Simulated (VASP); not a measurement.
Level of theory: PBE GGA, VASP's PBE PAW potentials (set 64) (plane waves; VASP).

Input for VASP

### INCAR
```
GGA = PE   ! PBE
LASPH = .TRUE.   ! aspherical one-centre terms
ISMEAR = 0   ! Gaussian
NELECT = 652.0
ALGO = Fast   ! Davidson, then RMM-DIIS
ISIF = 2
LWAVE = .FALSE.
LMAXMIX = 4
ISYM = 0
LREAL = Auto
NELM = 100   ! most electronic steps
EDIFF = 1E-5   ! SCF stop (eV)
NELMIN = 4
EDIFFG = -0.03   ! ionic stop
IBRION = 2
SYSTEM = Zn36O37
NSW = 60
LCHARG = .FALSE.
PREC = Normal
ENCUT = 400   ! plane-wave cut-off (eV)
SIGMA = 0.05   ! width (eV)
```

File POSCAR:
```
Zn36O37
1
    4.9323206900    -8.5430313936     0.0000000000
    4.9323206900     8.5430313936     0.0000000000
    0.0000000000     0.0000000000    10.5847753959
Zn O
36 37
Direct
  0.2222220000   0.1111110000   0.2500000000
  0.1111110000   0.2222220000   0.0000000000
  0.2245980000   0.1119410000   0.7530460000
  0.1174000000   0.2245230000   0.5031870000
  0.2222220000   0.4444440000   0.2500000000
  0.1111110000   0.5555560000   0.0000000000
  0.2240760000   0.4522000000   0.7536440000
  0.1111110000   0.5555560000   0.5000000000
  0.2222220000   0.7777780000   0.2500000000
  0.1111110000   0.8888890000   0.0000000000
  0.2222220000   0.7777780000   0.7500000000
  0.1111110000   0.8888890000   0.5000000000
  0.5555560000   0.1111110000   0.2500000000
  0.4444440000   0.2222220000   0.0000000000
  0.5555560000   0.1111110000   0.7500000000
  0.4422210000   0.2200640000   0.4968840000
  0.5555560000   0.4444440000   0.2500000000
  0.4444440000   0.5555560000   0.0000000000
  0.5507560000   0.4391110000   0.7534520000
  0.4490540000   0.5551030000   0.4980440000
  0.5555560000   0.7777780000   0.2500000000
  0.4444440000   0.8888890000   0.0000000000
  0.5555560000   0.7777780000   0.7500000000
  0.4444440000   0.8888890000   0.5000000000
  0.8888890000   0.1111110000   0.2500000000
  0.7777780000   0.2222220000   0.0000000000
  0.8888890000   0.1111110000   0.7500000000
  0.7777780000   0.2222220000   0.5000000000
  0.8888890000   0.4444440000   0.2500000000
  0.7777780000   0.5555560000   0.0000000000
  0.8888890000   0.4444440000   0.7500000000
  0.7777780000   0.5555560000   0.5000000000
  0.8888890000   0.7777780000   0.2500000000
  0.7777780000   0.8888890000   0.0000000000
  0.8888890000   0.7777780000   0.7500000000
  0.7777780000   0.8888890000   0.5000000000
  0.2238800000   0.1169420000   0.4369650000
  0.1111110000   0.2222220000   0.1910000000
  0.2222220000   0.1111110000   0.9410000000
  0.1100960000   0.2245210000   0.6909450000
  0.2175770000   0.4446520000   0.4372800000
  0.1111110000   0.5555560000   0.1910000000
  0.2222220000   0.4444440000   0.9410000000
  0.1111110000   0.5555560000   0.6910000000
  0.2222220000   0.7777780000   0.4410000000
  0.1111110000   0.8888890000   0.1910000000
  0.2222220000   0.7777780000   0.9410000000
  0.1111110000   0.8888890000   0.6910000000
  0.5555560000   0.1111110000   0.4410000000
  0.4444440000   0.2222220000   0.1910000000
  0.5555560000   0.1111110000   0.9410000000
  0.4463000000   0.2260370000   0.6916200000
  0.5563940000   0.4406230000   0.4456240000
  0.4444440000   0.5555560000   0.1910000000
  0.5555560000   0.4444440000   0.9410000000
  0.4491040000   0.5597540000   0.6866130000
  0.5555560000   0.7777780000   0.4410000000
  0.4444440000   0.8888890000   0.1910000000
  0.5555560000   0.7777780000   0.9410000000
  0.4444440000   0.8888890000   0.6910000000
  0.8888890000   0.1111110000   0.4410000000
  0.7777780000   0.2222220000   0.1910000000
  0.8888890000   0.1111110000   0.9410000000
  0.7777780000   0.2222220000   0.6910000000
  0.8888890000   0.4444440000   0.4410000000
  0.7777780000   0.5555560000   0.1910000000
  0.8888890000   0.4444440000   0.9410000000
  0.7777780000   0.5555560000   0.6910000000
  0.8888890000   0.7777780000   0.4410000000
  0.7777780000   0.8888890000   0.1910000000
  0.8888890000   0.7777780000   0.9410000000
  0.7777780000   0.8888890000   0.6910000000
  0.3297710000   0.3320780000   0.6021360000
```

### KPOINTS
```
Automatic mesh
0
Gamma
1 1 1
0 0 0
```

POTCAR, in this order: Zn O (PBE.64 set). Program: vasp_gam.

The run wrote:

OUTCAR:
```
 ion  position               nearest neighbor table
   1  0.222  0.111  0.250-  37 1.98  50 2.00  46 2.00  38 2.00
   2  0.111  0.222  0.000-  43 2.00  63 2.00  39 2.00  38 2.02
   3  0.225  0.112  0.753-  39 1.99  52 2.00  48 2.02  40 2.05  73 2.47
   4  0.117  0.225  0.503-  37 1.96  40 1.99  41 2.01  61 2.06  73 2.09
   5  0.222  0.444  0.250-  41 1.98  38 2.00  54 2.00  42 2.00
   6  0.111  0.556  0.000-  47 2.00  67 2.00  43 2.00  42 2.02
   7  0.224  0.452  0.754-  44 1.96  43 1.98  56 2.05  40 2.06
   8  0.111  0.556  0.500-  41 1.97  45 2.00  65 2.00  44 2.02
   9  0.222  0.778  0.250-  42 2.00  58 2.00  46 2.00  45 2.02
  10  0.111  0.889  0.000-  39 2.00  71 2.00  47 2.00  46 2.02
  11  0.222  0.778  0.750-  44 2.00  60 2.00  48 2.00  47 2.02
  12  0.111  0.889  0.500-  69 2.00  45 2.00  48 2.02  37 2.06
  13  0.556  0.111  0.250-  62 2.00  58 2.00  50 2.00  49 2.02
  14  0.444  0.222  0.000-  39 2.00  55 2.00  51 2.00  50 2.02
  15  0.556  0.111  0.750-  64 2.00  60 2.00  52 2.01  51 2.02
  16  0.442  0.220  0.497-  53 1.96  37 1.97  49 1.99  52 2.06  73 2.22
  17  0.556  0.444  0.250-  50 2.00  66 2.00  54 2.00  53 2.07
  18  0.444  0.556  0.000-  43 2.00  59 2.00  55 2.00  54 2.02
  19  0.551  0.439  0.753-  52 1.93  55 1.99  56 2.03  68 2.05  73 2.48
  20  0.449  0.555  0.498-  53 1.97  57 2.00  56 2.00  41 2.08  73 2.20
  21  0.556  0.778  0.250-  70 2.00  54 2.00  58 2.00  57 2.02
  22  0.444  0.889  0.000-  47 2.00  51 2.00  59 2.00  58 2.02
  23  0.556  0.778  0.750-  56 1.98  72 2.00  60 2.00  59 2.02
  24  0.444  0.889  0.500-  45 2.00  49 2.00  57 2.00  60 2.02
  25  0.889  0.111  0.250-  38 2.00  70 2.00  62 2.00  61 2.02
  26  0.778  0.222  0.000-  51 2.00  67 2.00  63 2.00  62 2.02
  27  0.889  0.111  0.750-  40 1.99  72 2.00  64 2.00  63 2.02
  28  0.778  0.222  0.500-  49 2.00  65 2.00  61 2.00  64 2.02
  29  0.889  0.444  0.250-  62 2.00  42 2.00  66 2.00  65 2.02
  30  0.778  0.556  0.000-  71 2.00  55 2.00  67 2.00  66 2.02
  31  0.889  0.444  0.750-  64 2.00  44 2.00  68 2.00  67 2.02
  32  0.778  0.556  0.500-  53 1.98  69 2.00  65 2.00  68 2.02
  33  0.889  0.778  0.250-  66 2.00  46 2.00  70 2.00  69 2.02
  34  0.778  0.889  0.000-  59 2.00  63 2.00  71 2.00  70 2.02
  35  0.889  0.778  0.750-  68 2.00  48 2.00  72 2.00  71 2.02
  36  0.778  0.889  0.500-  57 2.00  61 2.00  69 2.00  72 2.02
  37  0.224  0.117  0.437-   4 1.96  16 1.97   1 1.98  12 2.06
  38  0.111  0.222  0.191-   5 2.00  25 2.00   1 2.00   2 2.02
  39  0.222  0.111  0.941-   3 1.99  14 2.00  10 2.00   2 2.00
...
```

**OSZICAR**
```
...
  21 F= -.32369598E+03 E0= -.32365448E+03  d E =-.662162E-02
       N       E                     dE             d eps       ncg     rms          rms(c)
DAV:   1    -0.323694877419E+03    0.11015E-02   -0.74278E-01   828   0.149E+00    0.197E-01
RMM:   2    -0.323700410558E+03   -0.55331E-02   -0.15312E-02   784   0.223E-01    0.122E+00
RMM:   3    -0.323695613288E+03    0.47973E-02   -0.25108E-03   786   0.104E-01    0.154E-01
RMM:   4    -0.323696269535E+03   -0.65625E-03   -0.38395E-04   775   0.439E-02    0.956E-02
RMM:   5    -0.323696254980E+03    0.14555E-04   -0.99101E-05   710   0.233E-02    0.600E-02
RMM:   6    -0.323696260730E+03   -0.57496E-05   -0.38879E-05   555   0.123E-02
  22 F= -.32369626E+03 E0= -.32365458E+03  d E =-.690275E-02
       N       E                     dE             d eps       ncg     rms          rms(c)
DAV:   1    -0.323681407330E+03    0.14848E-01   -0.98899E+00   798   0.544E+00    0.851E-01
RMM:   2    -0.323790581940E+03   -0.10917E+00   -0.22923E-01   783   0.856E-01    0.553E+00
RMM:   3    -0.323688857477E+03    0.10172E+00   -0.39507E-02   786   0.424E-01    0.892E-01
RMM:   4    -0.323699721852E+03   -0.10864E-01   -0.70504E-03   783   0.198E-01    0.321E-01
RMM:   5    -0.323699936505E+03   -0.21465E-03   -0.16842E-03   785   0.100E-01    0.226E-01
RMM:   6    -0.323700049454E+03   -0.11295E-03   -0.60443E-04   787   0.487E-02    0.189E-01
RMM:   7    -0.323700015658E+03    0.33796E-04   -0.45738E-04   791   0.411E-02    0.104E-01
RMM:   8    -0.323699961533E+03    0.54126E-04   -0.13761E-04   749   0.258E-02    0.292E-02
RMM:   9    -0.323699964278E+03   -0.27450E-05   -0.33598E-05   539   0.125E-02
  23 F= -.32369996E+03 E0= -.32365898E+03  d E =-.370355E-02
       N       E                     dE             d eps       ncg     rms          rms(c)
DAV:   1    -0.323699963416E+03   -0.18835E-05   -0.50317E-03   852   0.125E-01    0.242E-02
RMM:   2    -0.323700013704E+03   -0.50288E-04   -0.11040E-04   709   0.219E-02    0.124E-01
RMM:   3    -0.323699971629E+03    0.42075E-04   -0.23311E-05   478   0.104E-02    0.525E-02
RMM:   4    -0.323699969457E+03    0.21720E-05   -0.56115E-06   449   0.560E-03
  24 F= -.32369997E+03 E0= -.32365894E+03  d E =-.370873E-02
       N       E                     dE             d eps       ncg     rms          rms(c)
DAV:   1    -0.323692391958E+03    0.75797E-02   -0.51017E+00   782   0.401E+00    0.606E-01
RMM:   2    -0.323768685608E+03   -0.76294E-01   -0.12315E-01   783   0.633E-01    0.487E+00
RMM:   3    -0.323692212511E+03    0.76473E-01   -0.22728E-02   786   0.333E-01    0.387E-01
RMM:   4    -0.323702545605E+03   -0.10333E-01   -0.36399E-03   783   0.134E-01    0.310E-01
RMM:   5    -0.323702394363E+03    0.15124E-03   -0.79498E-04   787   0.682E-02    0.141E-01
RMM:   6    -0.323702444684E+03   -0.50320E-04   -0.31254E-04   774   0.375E-02    0.853E-02
RMM:   7    -0.323702451078E+03   -0.63946E-05   -0.20138E-04   772   0.284E-02    0.452E-02
RMM:   8    -0.323702444860E+03    0.62186E-05   -0.43702E-05   582   0.163E-02
  25 F= -.32370244E+03 E0= -.32366225E+03  d E =-.247540E-02
       N       E                     dE             d eps       ncg     rms          rms(c)
DAV:   1    -0.323699738253E+03    0.27128E-02   -0.14466E+00   782   0.214E+00    0.324E-01
RMM:   2    -0.323721345728E+03   -0.21607E-01   -0.34587E-02   783   0.336E-01    0.268E+00
RMM:   3    -0.323699488378E+03    0.21857E-01   -0.65014E-03   786   0.177E-01    0.214E-01
RMM:   4    -0.323702639992E+03   -0.31516E-02   -0.10663E-03   783   0.724E-02    0.174E-01
RMM:   5    -0.323702587158E+03    0.52834E-04   -0.23223E-04   765   0.368E-02    0.742E-02
RMM:   6    -0.323702608473E+03   -0.21314E-04   -0.89873E-05   688   0.205E-02    0.467E-02
RMM:   7    -0.323702613646E+03   -0.51735E-05   -0.57269E-05   632   0.158E-02
  26 F= -.32370261E+03 E0= -.32366274E+03  d E =-.264419E-02
       N       E                     dE             d eps       ncg     rms          rms(c)
DAV:   1    -0.323694377553E+03    0.82309E-02   -0.53279E+00   790   0.400E+00    0.652E-01
RMM:   2    -0.323789216136E+03   -0.94839E-01   -0.13031E-01   784   0.624E-01    0.546E+00
RMM:   3    -0.323691657690E+03    0.97558E-01   -0.25083E-02   786   0.349E-01    0.360E-01
RMM:   4    -0.323704241757E+03   -0.12584E-01   -0.39039E-03   782   0.138E-01    0.234E-01
RMM:   5    -0.323704420482E+03   -0.17873E-03   -0.86531E-04   789   0.674E-02    0.150E-01
RMM:   6    -0.323704451787E+03   -0.31304E-04   -0.27268E-04   770   0.361E-02    0.119E-01
RMM:   7    -0.323704475957E+03   -0.24171E-04   -0.21656E-04   770   0.322E-02    0.749E-02
RMM:   8    -0.323704460967E+03    0.14990E-04   -0.62866E-05   646   0.189E-02    0.278E-02
RMM:   9    -0.323704461640E+03   -0.67274E-06   -0.13320E-05   468   0.766E-03
  27 F= -.32370446E+03 E0= -.32366552E+03  d E =-.184799E-02
       N       E                     dE             d eps       ncg     rms          rms(c)
DAV:   1    -0.323703316287E+03    0.11447E-02   -0.67644E-01   812   0.143E+00    0.235E-01
RMM:   2    -0.323715851526E+03   -0.12535E-01   -0.16506E-02   784   0.224E-01    0.208E+00
RMM:   3    -0.323702723215E+03    0.13128E-01   -0.33098E-03   786   0.127E-01    0.136E-01
RMM:   4    -0.323704570290E+03   -0.18471E-02   -0.50486E-04   773   0.500E-02    0.877E-02
RMM:   5    -0.323704599769E+03   -0.29479E-04   -0.11219E-04   702   0.245E-02    0.538E-02
RMM:   6    -0.323704606511E+03   -0.67428E-05   -0.35640E-05   553   0.131E-02
  28 F= -.32370461E+03 E0= -.32366587E+03  d E =-.199287E-02
       N       E                     dE             d eps       ncg     rms          rms(c)
DAV:   1    -0.323701030847E+03    0.35689E-02   -0.27550E+00   798   0.292E+00    0.482E-01
RMM:   2    -0.323753654226E+03   -0.52623E-01   -0.65752E-02   782   0.470E-01    0.423E+00
RMM:   3    -0.323698300474E+03    0.55354E-01   -0.13354E-02   786   0.261E-01    0.282E-01
RMM:   4    -0.323705868948E+03   -0.75685E-02   -0.20426E-03   782   0.103E-01    0.144E-01
RMM:   5    -0.323706069304E+03   -0.20036E-03   -0.46682E-04   788   0.533E-02    0.117E-01
RMM:   6    -0.323706099663E+03   -0.30359E-04   -0.16841E-04   742   0.276E-02    0.941E-02
RMM:   7    -0.323706086914E+03    0.12748E-04   -0.10152E-04   722   0.212E-02    0.366E-02
RMM:   8    -0.323706085936E+03    0.97849E-06   -0.22174E-05   493   0.115E-02
  29 F= -.32370609E+03 E0= -.32366787E+03  d E =-.147942E-02
       N       E                     dE             d eps       ncg     rms          rms(c)
DAV:   1    -0.323705865586E+03    0.22133E-03   -0.12981E-01   860   0.633E-01    0.108E-01
RMM:   2    -0.323708544526E+03   -0.26789E-02   -0.31529E-03   782   0.102E-01    0.958E-01
RMM:   3    -0.323705714960E+03    0.28296E-02   -0.66201E-04   786   0.576E-02    0.638E-02
RMM:   4    -0.323706096685E+03   -0.38172E-03   -0.10299E-04   716   0.234E-02    0.348E-02
RMM:   5    -0.323706107683E+03   -0.10998E-04   -0.25585E-05   494   0.126E-02    0.243E-02
RMM:   6    -0.323706110028E+03   -0.23452E-05   -0.82418E-06   458   0.623E-03
  30 F= -.32370611E+03 E0= -.32366797E+03  d E =-.150352E-02
       N       E                     dE             d eps       ncg     rms          rms(c)
DAV:   1    -0.323702995220E+03    0.31125E-02   -0.18722E+00   798   0.229E+00    0.304E-01
RMM:   2    -0.323711217848E+03   -0.82226E-02   -0.40344E-02   784   0.349E-01    0.137E+00
RMM:   3    -0.323706051905E+03    0.51659E-02   -0.56584E-03   789   0.147E-01    0.279E-01
RMM:   4    -0.323706806793E+03   -0.75489E-03   -0.83756E-04   788   0.606E-02    0.163E-01
RMM:   5    -0.323706762647E+03    0.44146E-04   -0.21991E-04   765   0.339E-02    0.107E-01
RMM:   6    -0.323706769611E+03   -0.69636E-05   -0.91079E-05   677   0.194E-02
  31 F= -.32370677E+03 E0= -.32366884E+03  d E =-.659583E-03
```

### OUTCAR
```
------------------------ aborting loop because EDIFF is reached ----------------------------------------
  FORCE on cell =-STRESS in cart. coord.  units (eV):
  Direction    XX          YY          ZZ          XY          YZ          ZX
  --------------------------------------------------------------------------------------
  Total      -34.0589286    -33.5840278    -36.8805798     -0.0179622     -0.0060726     -0.0205463
  in kB      -61.1739627    -60.3209834    -66.2419902     -0.0322622     -0.0109071     -0.0369037
  external PRESSURE =     -62.5789787 kB  Pullay stress =       0.0000000 kB
  volume of cell :      892.02
      direct lattice vectors                 reciprocal lattice vectors
     4.932320690 -8.543031394  0.000000000     0.101372160 -0.058527234  0.000000000
     4.932320690  8.543031394  0.000000000     0.101372160  0.058527234  0.000000000
     0.000000000  0.000000000 10.584775396     0.000000000  0.000000000  0.094475316
  FREE ENERGIE OF THE ION-ELECTRON SYSTEM (eV)
  ---------------------------------------------------
  free  energy   TOTEN  =      -323.7067696105 eV

  energy  without entropy=     -323.6309136671  energy(sigma->0) =     -323.66884164

 reached required accuracy - stopping structural energy minimisation
```
(Selected blocks of OUTCAR.)

File CONTCAR:
```
Zn36O37
   1.00000000000000
     4.9323206900000001   -8.5430313935999997    0.0000000000000000
     4.9323206900000001    8.5430313935999997    0.0000000000000000
     0.0000000000000000    0.0000000000000000   10.5847753958999995
  Zn              O
    36    37
Direct
     0.2213249819096846    0.1095236554424656    0.2456408102112005
     0.1113567108862165    0.2224401265315193    0.9987471397250378
     0.2242449130044641    0.1150839304559308    0.7485134293719747
     0.1137314284715547    0.2237185018300795    0.4999806867049664
     0.2213716679633636    0.4454522553521557    0.2455854548494349
     0.1115530226614700    0.5554066043428995    0.9994180418727899
     0.2244194208613312    0.4426222218845076    0.7483895612818106
     0.1072075569371488    0.5599456817408578    0.5053203839505248
     0.2211648183826115    0.7774012283924687    0.2518625660341600
     0.1115670284336904    0.8896122581804544    0.9995753597019006
     0.2232337424043573    0.7784083090602116    0.7534069481169738
     0.1072424959090369    0.8810227810698481    0.5053328494994576
     0.5548041952930738    0.1122136109468784    0.2519654919121072
     0.4445111601206402    0.2225631196216977    0.9987372138647347
     0.5584686624081787    0.1083659182130159    0.7554893065131086
     0.4432846460367985    0.2236500937526581    0.5000106174379165
     0.5576106598774989    0.4457391264414461    0.2455580632845940
     0.4445055077236337    0.5555521820051813    0.9987248977390716
     0.5518441147138643    0.4427152882125372    0.7482003781975232
     0.4433321022335939    0.5535039873459279    0.5000267407426051
     0.5547410194527763    0.7763909183447059    0.2519710560378047
     0.4439240722614574    0.8887364775140818    0.0052018078796684
     0.5585108678362052    0.7837407612491504    0.7555510792329826
     0.4438116066235750    0.8887454983738067    0.5028050044587205
     0.8904798092236295    0.1120875289101326    0.2520996624553463
     0.7782503167756649    0.2229875369963160    0.0052622586786534
     0.8833488670330986    0.1084527550982841    0.7555796819014722
     0.7784037123270118    0.2232546590669059    0.5028944675574760
     0.8895759137190272    0.4458230562758926    0.2517927296689464
     0.7773337192760419    0.5553435356429660    0.9994088155537091
     0.8884182153508212    0.4434846708871863    0.7533639432317578
     0.7860943859081216    0.5599254972841657    0.5053302846716514
     0.8895293214668650    0.7774602363598410    0.2517885372741069
     0.7782547849895870    0.8886974396391422    0.0052602135265066
     0.8883993258873126    0.7784046657852925    0.7533039043328923
     0.7783999201599697    0.8888288745757885    0.5027982787786320
     0.2116321218047935    0.0900190398948054    0.4321397308050905
     0.1111218860641296    0.2223868046363398    0.1889275398160847
     0.2222796029648397    0.1110855335453267    0.9389299709189228
     0.1007408369956996    0.2170108316933129    0.6957328556518214
     0.2117356846832457    0.4553154121874404    0.4320798266356383
     0.1101528920754128    0.5569260900624352    0.1884858572752761
     0.2223318604798353    0.4446210343636107    0.9387662904588471
     0.1108889415276684    0.5558529923936640    0.6930807485991660
     0.2225573725512478    0.7781037081481077    0.4410341776050700
     0.1100395162018556    0.8868264513216189    0.1885755537115426
     0.2233188165398041    0.7784104458278355    0.9422003794331524
     0.1108039894304080    0.8884317070820958    0.6931046108153078
     0.5533422243884701    0.1138220882171640    0.4436267944345396
     0.4444626442844514    0.2225634627305609    0.1889039174854975
     0.5567276570787274    0.1102369894287896    0.9439996978262786
     0.4495561084875779    0.2169773748689940    0.6956917180517870
     0.5769202347910903    0.4553316069461857    0.4320609223799997
     0.4444983255984646    0.5557344429300157    0.1888283053439399
     0.5557576424253260    0.4446282233792535    0.9386051929721636
     0.4498827531575754    0.5664241656736306    0.6956618601417649
     0.5532464644454756    0.7731575328446572    0.4435307599202283
     0.4445333570788192    0.8891842728859578    0.1946482659519709
     0.5567741581700365    0.7800883526036403    0.9439766477030550
     0.4446114951311466    0.8890901555063694    0.6921701778179966
     0.8941285726824916    0.1139704216487150    0.4436263979541193
     0.7778285487036332    0.2224057820944187    0.1946989111474174
     0.8869371158874396    0.1101994856044148    0.9440666107819944
     0.7777220507370886    0.2221656293420700    0.6922239445464988
     0.8889590224765362    0.4445118680461712    0.4410395870541007
     0.7802494200616865    0.5570111507477779    0.1884211499118142
     0.8885725853792475    0.4435772160007335    0.9421211366945315
     0.7781919903347337    0.5558220474529313    0.6931167905189053
     0.8889910155241271    0.7780811440627999    0.4410190263261755
     0.7777809208072743    0.8891397012369394    0.1947724206686922
     0.8885850173059154    0.7783698320407900    0.9421464656681859
     0.7776842417346855    0.8891498121304185    0.6921921820291536
     0.3334272174856546    0.3336131975936040    0.5403359086911328
```

At this cut-off the stress carries a Pulay error, which pulls relaxed volumes low. The cell is charged, with a uniform compensating background. The supercell is sampled at Γ alone, which is coarse: total energies, pressure and levels can be off, energies of defects by several tenths of an eV.

The cell is a supercell with a defect, built from ZnO (wurtzite): O_i, charge +2. The run is not spin-polarised, so no state with unpaired spins was tried. It ended with holes smeared over several close levels (fillings of about 1.65 and 0.37 electrons around the Fermi level), so the energy and geometry are those of a metal-like state, not of a +2 defect with whole occupations.
